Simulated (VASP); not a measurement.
All values below come from AM05 GGA, VASP's PBE PAW potentials (set 64) (plane waves; VASP).

Input for VASP

### INCAR
```
! general
SYSTEM  = SnTe
PREC    = Accurate
ENCUT   = 520   ! plane-wave cut-off (eV)
LREAL   = F   ! projection in real space or not
LASPH   = T

! electronic loop
EDIFF   = 1E-6   ! SCF stop (eV)
NELM    = 100
ALGO    = Normal   ! blocked Davidson
LMAXMIX = 4   ! l cut-off of mixed one-centre charges

! smearing
ISMEAR  = 0
SIGMA   = 0.05

! functional
GGA     = AM   ! AM05

! ions
IBRION  = 2   ! conjugate gradients
NSW     = 60   ! most ionic steps
ISIF    = 3   ! ions, shape and volume
EDIFFG  = -0.01

! output
LWAVE   = F
LCHARG  = F
```

**POSCAR**
```
SnTe
1.0
  0.0000000000   3.1600000000   3.1600000000
  3.1600000000   0.0000000000   3.1600000000
  3.1600000000   3.1600000000   0.0000000000
Sn Te
1 1
direct
  0.0000000000   0.0000000000   0.0000000000
  0.5000000000   0.5000000000   0.5000000000
```

File KPOINTS:
```
K-points
0
Gamma
7 7 7
0 0 0
```

POTCAR, in this order: Sn_d Te (PBE.64 set). Program: vasp_std.

What VASP printed:

OSZICAR:
```
       N       E                     dE             d eps       ncg     rms          rms(c)
DAV:   1     0.122595445858E+03    0.12260E+03   -0.96104E+03   560   0.160E+03
DAV:   2     0.299295031008E+01   -0.11960E+03   -0.11702E+03   590   0.365E+02
DAV:   3    -0.751961757488E+01   -0.10513E+02   -0.10482E+02   752   0.993E+01
DAV:   4    -0.779899251625E+01   -0.27937E+00   -0.27930E+00   628   0.176E+01
DAV:   5    -0.781041998988E+01   -0.11427E-01   -0.11427E-01   846   0.338E+00    0.482E+00
DAV:   6    -0.775512117620E+01    0.55299E-01   -0.13913E-01   724   0.315E+00    0.303E+00
DAV:   7    -0.775534862203E+01   -0.22745E-03   -0.51068E-02   694   0.149E+00    0.777E-01
DAV:   8    -0.775534656764E+01    0.20544E-05   -0.73865E-03   644   0.832E-01    0.166E-01
DAV:   9    -0.775549294539E+01   -0.14638E-03   -0.57275E-04   644   0.252E-01    0.326E-02
DAV:  10    -0.775549839836E+01   -0.54530E-05   -0.77377E-05   658   0.887E-02    0.157E-02
DAV:  11    -0.775550850873E+01   -0.10110E-04   -0.55623E-05   590   0.652E-02    0.259E-02
DAV:  12    -0.775550774526E+01    0.76346E-06   -0.42227E-06   698   0.192E-02
   1 F= -.77555077E+01 E0= -.77555077E+01  d E =-.775551E+01
       N       E                     dE             d eps       ncg     rms          rms(c)
DAV:   1    -0.778931481054E+01   -0.33806E-01   -0.73561E-01   680   0.139E+01    0.106E+00
DAV:   2    -0.776292262344E+01    0.26392E-01   -0.45800E-02   680   0.370E+00    0.443E-01
DAV:   3    -0.775661246799E+01    0.63102E-02   -0.18690E-02   686   0.214E+00    0.885E-02
DAV:   4    -0.775643753459E+01    0.17493E-03   -0.51596E-04   628   0.229E-01    0.953E-02
DAV:   5    -0.775634627047E+01    0.91264E-04   -0.79738E-05   804   0.706E-02    0.211E-02
DAV:   6    -0.775634347549E+01    0.27950E-05   -0.12657E-05   692   0.624E-02    0.396E-03
DAV:   7    -0.775634319083E+01    0.28466E-06   -0.46548E-07   292   0.718E-03
   2 F= -.77563432E+01 E0= -.77563432E+01  d E =-.835446E-03
       N       E                     dE             d eps       ncg     rms          rms(c)
DAV:   1    -0.775883875694E+01   -0.24953E-02   -0.54371E-02   680   0.385E+00    0.283E-01
DAV:   2    -0.775693687166E+01    0.19019E-02   -0.32520E-03   680   0.982E-01    0.120E-01
DAV:   3    -0.775647112079E+01    0.46575E-03   -0.13796E-03   686   0.580E-01    0.237E-02
DAV:   4    -0.775645771890E+01    0.13402E-04   -0.37535E-05   622   0.619E-02    0.262E-02
DAV:   5    -0.775645071347E+01    0.70054E-05   -0.59955E-06   730   0.194E-02    0.548E-03
DAV:   6    -0.775645061022E+01    0.10326E-06   -0.87262E-07   280   0.169E-02
   3 F= -.77564506E+01 E0= -.77564506E+01  d E =-.942865E-03
```

File OUTCAR:
```
------------------------ aborting loop because EDIFF is reached ----------------------------------------
  FORCE on cell =-STRESS in cart. coord.  units (eV):
  Direction    XX          YY          ZZ          XY          YZ          ZX
  --------------------------------------------------------------------------------------
  Total       -0.0045259     -0.0045259     -0.0045259      0.0000000      0.0000000      0.0000000
  in kB       -0.1160861     -0.1160861     -0.1160861      0.0000000      0.0000000      0.0000000
  external PRESSURE =      -0.1160861 kB  Pullay stress =       0.0000000 kB
  volume of cell :       62.47
      direct lattice vectors                 reciprocal lattice vectors
    -0.000000000  3.149220006  3.149220006    -0.158769473  0.158769473  0.158769473
     3.149220006 -0.000000000  3.149220006     0.158769473 -0.158769473  0.158769473
     3.149220006  3.149220006  0.000000000     0.158769473  0.158769473 -0.158769473
 POSITION                                       TOTAL-FORCE (eV/Angst)
 -----------------------------------------------------------------------------------
      0.00000      0.00000      0.00000         0.000000      0.000000      0.000000
      3.14922      3.14922      3.14922         0.000000      0.000000     -0.000000
 -----------------------------------------------------------------------------------
    total drift:                               -0.000000      0.000000      0.000000
  FREE ENERGIE OF THE ION-ELECTRON SYSTEM (eV)
  ---------------------------------------------------
  free  energy   TOTEN  =        -7.7564506102 eV

  energy  without entropy=       -7.7564506102  energy(sigma->0) =       -7.75645061

 reached required accuracy - stopping structural energy minimisation
```
(Selected blocks of OUTCAR.)

**CONTCAR**
```
SnTe
   1.00000000000000
    -0.0000000000000000    3.1492200057495441    3.1492200057495441
     3.1492200057495441   -0.0000000000000000    3.1492200057495441
     3.1492200057495441    3.1492200057495441    0.0000000000000000
  Sn              Te
     1     1
Direct
     0.0000000000000000    0.0000000000000000    0.0000000000000000
     0.5000000000000000    0.5000000000000000    0.5000000000000000
```

### OUTCAR
```
 val. band max:        6.6190852728   @ k =   0.4286   0.0000   0.0000

 cond. band min:       7.2826816971   @ k =   0.4286   0.0000   0.0000


 Fermi energy:         6.8939631507

 k-point     1 :       0.0000    0.0000    0.0000
  band No.  band energies     occupation
      1     -14.9517      2.00000
      2     -14.9517      2.00000
      3     -14.9472      2.00000
      4     -14.9472      2.00000
      5     -14.9472      2.00000
      6      -5.9504      2.00000
      7       2.1756      2.00000
      8       4.7399      2.00000
      9       4.7399      2.00000
     10       4.7399      2.00000
     11      10.2300      0.00000
     12      10.2300      0.00000
     13      10.2300      0.00000
     14      11.6182      0.00000

 k-point     2 :       0.1429    0.0000    0.0000
  band No.  band energies     occupation
      1     -14.9526      2.00000
      2     -14.9526      2.00000
      3     -14.9469      2.00000
      4     -14.9460      2.00000
      5     -14.9460      2.00000
      6      -5.7790      2.00000
      7       1.2967      2.00000
      8       4.7704      2.00000
      9       4.7704      2.00000
     10       5.3402      2.00000
     11       9.3914      0.00000
     12       9.3914      0.00000
     13       9.4239      0.00000
     14      11.5700      0.00000

 k-point     3 :       0.2857    0.0000    0.0000
  band No.  band energies     occupation
      1     -14.9549      2.00000
      2     -14.9549      2.00000
      3     -14.9462      2.00000
      4     -14.9429      2.00000
      5     -14.9429      2.00000
      6      -5.3090      2.00000
      7      -0.1732      2.00000
      8       4.8825      2.00000
      9       4.8825      2.00000
     10       6.0784      2.00000
     11       8.1622      0.00000
     12       8.1622      0.00000
     13       8.2223      0.00000
     14      12.2605      0.00000

 k-point     4 :       0.4286    0.0000    0.0000
  band No.  band energies     occupation
...
```

Unless said otherwise, spin-orbit coupling is left out, though it shifts the bands of the heavy elements here.

The compound is SnTe in the rock salt structure, which distorts at low temperature. This run relaxes it. Symmetry was kept, so distortions that lower it aren't found. The band edges printed are those on the 7 × 7 × 7 mesh, which misses the L point (0.5, 0, 0), near which SnTe has its smallest gap. The gap between them is therefore too wide.
